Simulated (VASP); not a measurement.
AlIn3N4:

```
Al In N
1.0
    -3.44334    0.00000    0.00000
     0.00000    5.96404    0.00000
     1.72167   -2.98202   -5.55936
Al In N
1 3 4
Direct
  0.74976 0.41643 0.49952
  0.24976 0.91643 0.49952
  0.99976 0.33309 0.99952
  0.49976 0.83309 0.99952
  0.56024 0.22691 0.12048
  0.06024 0.72691 0.12048
  0.81024 0.14357 0.62048
  0.31024 0.64357 0.62048
```

The cell comes from a database or a generator and needn't be the stable form of this composition.

| Item | Value |
| --- | --- |
| Program | VASP 6.6.1 |
| Task | relaxation of cell and atoms |
| Functional | PBEsol |
| Potentials or basis | VASP PAW PBE potentials, release 64 (Al, In_d, N) |
| Cutoff | 600 eV |
| k mesh | 3 × 2 × 3 |
| Occupations | gaussian, width 0.02 eV |
| Spin | no spin polarisation |

At the start: pressure 1.2 GPa; volume 14.27 Å³/atom.

Problem. Where does the relaxation end?

Solution. Over 22 steps the energy falls by 101.7 meV/atom and the volume is 14.10 Å³/atom (-1.2 %); space group Cm (No. 8, to 0.05 Å).

Step by step:
```
step  energy change (eV)  largest force (eV/Å)  pressure (GPa)  volume (Å³)
   1              0.0000                3.0270            1.23       114.17
   2             -0.6839                0.8076           -3.40       115.99
   3             -0.7171                0.5843           -4.10       116.48
   4             -0.7517                0.6137            3.65       110.35
   5             -0.7845                0.4877            0.26       112.80
   6             -0.7972                0.1618           -0.05       112.86
   7             -0.7973                0.1759           -0.02       112.86
   8             -0.8027                0.1212           -0.01       112.85
   9             -0.8065                0.1691            0.02       112.84
  10             -0.8068                0.2031            0.03       112.83
  11             -0.8101                0.1206            0.01       112.85
  12             -0.8116                0.0899           -0.01       112.86
  13             -0.8126                0.0417           -0.02       112.85
  14             -0.8130                0.0356           -0.03       112.85
  15             -0.8127                0.1004           -0.02       112.83
  16             -0.8130                0.0476           -0.04       112.84
  17             -0.8130                0.0570           -0.02       112.84
  18             -0.8130                0.0510           -0.03       112.84
  19             -0.8133                0.0310            0.01       112.80
  20             -0.8133                0.0326            0.01       112.78
  21             -0.8133                0.0332            0.04       112.77
  22             -0.8134                0.0172            0.01       112.81
```

Final structure:
```cif
data_structure
_symmetry_space_group_name_H-M 'P 1'
_symmetry_Int_Tables_number 1
_cell_length_a 3.4358
_cell_length_b 5.9207
_cell_length_c 6.5011
_cell_angle_alpha 116.743
_cell_angle_beta 105.322
_cell_angle_gamma 90.000
_cell_volume 112.81
loop_
_atom_site_label
_atom_site_type_symbol
_atom_site_fract_x
_atom_site_fract_y
_atom_site_fract_z
_atom_site_occupancy
Al1 Al 0.74882 0.41068 0.49764 1
In1 In 0.25008 0.92080 0.50016 1
In2 In 0.00580 0.33805 0.01159 1
In3 In 0.49260 0.82838 0.98521 1
N1 N 0.57668 0.23906 0.15337 1
N2 N 0.05941 0.73148 0.11881 1
N3 N 0.81065 0.16939 0.62129 1
N4 N 0.29596 0.60214 0.59193 1
```

Caveat: the k mesh is coarse (spacing up to 0.64 Å⁻¹), so the values aren't converged; the PAW data sets were made with another functional, which shifts forces and pressure a little.

Cost: the PBEsol cell relaxation behind this (8 atoms in its input) took 7.4 min of wall time on 2 MPI ranks of Intel Xeon Platinum 8488C (Sapphire Rapids). Command: `mpirun -np 2 vasp_std > vasp.out`. The host was shared with other jobs, which can slow a run.
